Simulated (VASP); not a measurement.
Energy against volume of NiO (rock salt, AFM-II order). All values below come from vdW-DF2, VASP's PBE PAW potentials (set 64) (plane waves; VASP).

```json
[
 {"V (Å³/atom)": "9.270", "E (eV/atom)": "-3.52445"},
 {"V (Å³/atom)": "9.566", "E (eV/atom)": "-3.54115"},
 {"V (Å³/atom)": "9.862", "E (eV/atom)": "-3.54687"},
 {"V (Å³/atom)": "10.158", "E (eV/atom)": "-3.54331"},
 {"V (Å³/atom)": "10.454", "E (eV/atom)": "-3.53190"}
]
```

Task: Fit a third-order Birch-Murnaghan equation of state.

Result: 
```json
{
  "volume_per_atom": "9.89 Å³/atom",
  "bulk_modulus": "165 GPa",
  "pressure_derivative_of_the_bulk_modulus": "4.60"
}
```

The compound is NiO in the rock salt, AFM-II order structure. It was relaxed first, which changed the volume by +8 %.
